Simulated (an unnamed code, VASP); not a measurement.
# SiO2 (P3_121) in two plane-wave programs, part 2 of 2

Aim: how closely do two programs agree when they are given the same cell, functional and k mesh? The cell is taken from a series of runs on this material, whose earlier steps may have relaxed, scaled, displaced or heated it; both programs get it as it stands.

VASP 6.6.1 and the unnamed code.

So far. Step 2 (VASP: single point, PBE, pair 1): The run ends at a pressure of 0.12 GPa, with forces up to 0.011 eV/Å.

## Step 5: VASP: single point, PBE, pair 2

Level of this step: PBE; plane waves and PAW (Si, O) (VASP).

With cell and atoms fixed, the geometry can't cause a difference; cores, projectors, grids and the points listed under the comparison can. This pair takes another cell of the material, with 18 atoms against 9 for the pair before.

INCAR

```
SYSTEM = SiO2
PREC = Accurate
ENCUT = 520
EDIFF = 1E-06
NELM = 120
ISMEAR = -1
SIGMA = 0.01
LREAL = .FALSE.
ALGO = Normal
GGA = PE
NBANDS = 66
LORBIT = 11
LWAVE = .FALSE.
LCHARG = .FALSE.
ISIF = 2
LASPH = .TRUE.
GGA_COMPAT = .FALSE.
EFERMI = MIDGAP
KPAR = 4
```

POSCAR

```
SiO2
1.0
   -2.5105137100      4.3483373000      5.5094760400
    5.0210274300      0.0000000000      5.5094760400
    2.5105137100      4.3483373000      0.0000000000
Si O
6 12
Direct
    0.4283729983      0.9049603283      0.5716270017
    0.9283729983      0.4049603283      0.0716270017
    0.0716269983      0.5950396683      0.4049603317
    0.5716269983      0.0950396683      0.9049603317
    0.9999999983      0.9999999983      0.5234126717
    0.4999999983      0.4999999983      0.0234126717
    0.0232268783      0.1820891783      0.2324085317
    0.5232268783      0.6820891783      0.7324085317
    0.4765735483      0.0620758383      0.6822887567
    0.9765735483      0.5620758383      0.1822887567
    0.3081736583      0.5638090683      0.2773286267
    0.8081736583      0.0638090683      0.7773286267
    0.4767731183      0.3179108183      0.9377245917
    0.9767731183      0.8179108183      0.4377245917
    0.0234264483      0.4379241583      0.7209381467
    0.5234264483      0.9379241583      0.2209381467
    0.1918263383      0.9361909283      0.6493113567
    0.6918263383      0.4361909283      0.1493113567
```

KPOINTS

```
Automatic mesh
0
Gamma
2 2 3
0 0 0
```

Potentials, in the order of the species: Si and O (PBE family, release 64).

Run with:

```console
$ mpirun -np 4 vasp_std
```

Numbers of over 12 decimals in the logs are rounded to 6 here.

Log:

```text
[banner, memory and clock lines left out]
running    4 mpi-ranks, on    1 nodes
[...]
|                                                                             |
|               ----> ADVICE to this user running VASP <----                  |
|                                                                             |
|     You have a (more or less) 'large supercell' and for larger cells it     |
|     might be more efficient to use real-space projection operators.         |
|     Therefore, try LREAL= Auto in the INCAR file.                           |
|     Mind: For very accurate calculation, you might also keep the            |
|     reciprocal projection scheme (i.e. LREAL=.FALSE.).                      |
|                                                                             |

 LDA part: xc-table for (Slater+PW92), standard interpolation
|                                                                             |
|           W    W    AA    RRRRR   N    N  II  N    N   GGGG   !!!           |
[...]
|                                                                             |
|        The reciprocal lattice is face-centered orthorhombic,                |
|        whereas your k-lattice is base-centered monoclinic.                  |
|                                                                             |
|     Results are often still useful ...                                      |
|                                                                             |

 POSCAR, INCAR and KPOINTS ok, starting setup
[...]
entering main loop
       N       E                     dE             d eps       ncg     rms          rms(c)
DAV:   1     0.585197070703E+03    0.58520E+03   -0.50038E+04  1056   0.134E+03
DAV:   2    -0.116136106103E+03   -0.70133E+03   -0.68208E+03  1292   0.315E+02
DAV:   3    -0.160540488992E+03   -0.44404E+02   -0.44162E+02  1288   0.832E+01
DAV:   4    -0.161144544870E+03   -0.60406E+00   -0.60244E+00  1296   0.106E+01
[...]
DAV:  13    -0.142290312302E+03   -0.46329E-05   -0.22813E-05  1216   0.186E-02    0.563E-03
DAV:  14    -0.142290313821E+03   -0.15183E-05   -0.11771E-06   952   0.458E-03    0.107E-03
DAV:  15    -0.142290313829E+03   -0.89276E-08   -0.14473E-07   872   0.167E-03
   1 F= -.14229031E+03 E0= -.14229031E+03  d E =0.000000E+00
```

From OUTCAR (step 5):

```text
  Total        0.1608744      0.1598217      0.2117886     -0.0009117      0.0001647     -0.0002852
  in kB        1.0713746      1.0643640      1.4104478     -0.0060713      0.0010967     -0.0018995
  external PRESSURE =       1.1820621 kB  Pullay stress =       0.0000000 kB

 POSITION                                       TOTAL-FORCE (eV/Angst)
 -----------------------------------------------------------------------------------
      4.90347      4.34834      7.34597        -0.010922     -0.000010     -0.000024
     -0.11756      4.34834      7.34597        -0.010922     -0.000010     -0.000024
      3.82455      2.07236      3.67298         0.005452     -0.009463      0.000024
      1.31403      6.42070      3.67298         0.005452     -0.009463      0.000024
      3.82455      6.62431     11.01895         0.005405      0.009362     -0.000000
      1.31403      2.27597      5.50948         0.005405      0.009362     -0.000000
      1.43943      1.11159      1.13118         0.007798      0.004275     -0.002970
      3.94994      5.45993      6.64066         0.007798      0.004275     -0.002970
      0.82814      5.03912      2.96768        -0.007591      0.004173     -0.002876
      0.82814      5.03912      8.47715        -0.007591      0.004173     -0.002876
      2.75346      2.54596      4.80417         0.000659     -0.008874     -0.003045
      0.24295      6.89430      4.80417         0.000659     -0.008874     -0.003045
      2.75346      6.15071      4.37829        -0.000197      0.008891      0.002970
      2.75346      6.15071      9.88777        -0.000197      0.008891      0.002970
[...]
-----------------------------------------------------------------------------------
    total drift:                               -0.000332     -0.000481      0.000257

  FREE ENERGIE OF THE ION-ELECTRON SYSTEM (eV)
  ---------------------------------------------------
  free  energy   TOTEN  =      -142.2903138295 eV

  energy  without entropy=     -142.2903138295  energy(sigma->0) =     -142.29031383

[... 3 further parts left out ...]
[key lines of the parts left out:]
E-fermi :   3.4658
```

The run ends at a pressure of 0.12 GPa, with forces up to 0.011 eV/Å.

## Step 6: unnamed code: single point, PBE, pair 2

The same cell, functional, mesh and smearing now go to the unnamed code.

The cell is taken from a series of runs on this material, whose earlier steps may have relaxed, scaled, displaced or heated it; both programs get it as it stands.

input.yaml

```yaml
crystal:
  lattice:
    - [-2.51051371, 4.3483373, 5.50947604]
    - [5.02102743, 0.0, 5.50947604]
    - [2.51051371, 4.3483373, 0.0]
  atoms:
    - { symbol: Si, position: [0.428373, 0.90496033, 0.571627] }
    - { symbol: Si, position: [0.928373, 0.40496033, 0.071627] }
    - { symbol: Si, position: [0.071627, 0.59503967, 0.40496033] }
    - { symbol: Si, position: [0.571627, 0.09503967, 0.90496033] }
    - { symbol: Si, position: [2.119044342014e-17, -6.457360752799e-18, 0.52341267] }
    - { symbol: Si, position: [0.5, 0.5, 0.02341267] }
    - { symbol: O, position: [0.02322688, 0.18208918, 0.23240853] }
    - { symbol: O, position: [0.52322688, 0.68208918, 0.73240853] }
    - { symbol: O, position: [0.47657355, 0.06207584, 0.682288755] }
    - { symbol: O, position: [0.97657355, 0.56207584, 0.182288755] }
    - { symbol: O, position: [0.30817366, 0.56380907, 0.277328625] }
    - { symbol: O, position: [0.80817366, 0.06380907, 0.777328625] }
    - { symbol: O, position: [0.47677312, 0.31791082, 0.93772459] }
    - { symbol: O, position: [0.97677312, 0.81791082, 0.43772459] }
    - { symbol: O, position: [0.02342645, 0.43792416, 0.720938145] }
    - { symbol: O, position: [0.52342645, 0.93792416, 0.220938145] }
    - { symbol: O, position: [0.19182634, 0.93619093, 0.649311355] }
    - { symbol: O, position: [0.69182634, 0.43619093, 0.149311355] }
basis:
  ecutwfc: 420.0
  ecutrho_ratio: 4
  xc_grid: 2
  fft_grid_basis: typed
  precision: f64
kpoints:
  mp_grid: { grid: [2, 2, 3] }
hamiltonian:
  pseudopotentials: { kind: paw }
scf:
  max_iter: 60
  self_checks: high
  occupations: { method: fermi_dirac, width: 0.01 }
output:
  forces: true
checkpoint:
  write: "../host.point.run"
  compress: false
  write_wavefunctions: true
  write_every: 100000
```

Run with:

```console
$ dft run input.yaml --threads 4 --pin off --max-ram 18841MiB --backend cpu --events-out ev --progress --plain --runs-dir out
```

Log:

```text
[...]
--- Band table (eV; the first three rows and the last of 8) ---
  k-point 0: bands = [... 44 lower, 1.4923, 1.6608, 1.6609, 1.7852, 7.6729, 10.3792, 10.9449, 11.0806, ... 14 higher]
  k-point 1: bands = [... 44 lower, 1.4133, 1.6398, 1.6814, 1.9334, 8.9417, 10.4109, 10.9053, 11.0769, ... 14 higher]
  k-point 2: bands = [... 44 lower, 1.6582, 1.6582, 1.9106, 1.9106, 8.9670, 8.9670, 10.8207, 10.8207, ... 14 higher]
  k-point 7: bands = [... 44 lower, 1.5303, 1.6365, 1.8772, 1.9043, 9.4327, 10.4607, 10.7231, 10.7739, ... 14 higher]
[key lines of the parts left out:]
SCF converged after 6 iterations
Free energy (F): -10644.443511 eV
Fermi energy:    4.828451 eV
```

It took 5.2 s on 4 threads of Arm Neoverse V1, shared host; peak memory 0.59 GiB.

## Step 7: Differences

Compared:

| quantity | unnamed code | VASP | difference |
| --- | --- | --- | --- |
| gap on the k mesh (eV) | 5.696 | 5.695 | 0.000 |

The largest component of a force difference here is 12 meV/Å. A gap on the mesh is an upper bound, since the band edges may lie between its points.

## Step 8: Summary of results

| Property | Result |
| --- | --- |
| difference in gap on the k mesh (single point, PBE, pair 1) | 6.0e-4 eV |
| difference in gap on the k mesh (single point, PBE, pair 2) | 4.3e-4 eV |

**Reading.** The difference in gap on the k mesh is 6.0e-4 eV (single point, PBE, pair 1), within the 0.08 eV picked in this series as the mark of a large difference. 1 further pair of this series is not shown here. How closely two codes agree says nothing of how well the functional describes the real material.

[Lines on the potential files, build, host, timing and source positions are cut from VASP's logs without a mark.]

[Logs are printed without paths, hosts, clocks, repeated set-up lines and the standing remarks that a program may print on its own settings, such as how far it seeks lower states.]

[Hosts, paths, dates, database ids (printed as entryN), source tags and the programs' standing remarks are cut or masked in the printed files.]

[VASP runs that did not converge can be left out without a line of their own.]
